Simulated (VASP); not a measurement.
Level of theory: PBEsol GGA, VASP's PBE PAW potentials (set 64) (plane waves; VASP 6.6.1). Each cell was relaxed at this level, without spin-orbit coupling.

Task: Which of these comes out without a gap?
A) SrTe, Fm-3m (225)
B) RuAl, Pm-3m (221)
C) BeS, F-43m (216)
D) MgSe, Fm-3m (225)

Result: B, RuAl, Pm-3m (221). The others have gaps of 1.77 eV (MgSe, Fm-3m (225)), 2.91 eV (BeS, F-43m (216)), 1.55 eV (SrTe, Fm-3m (225)).
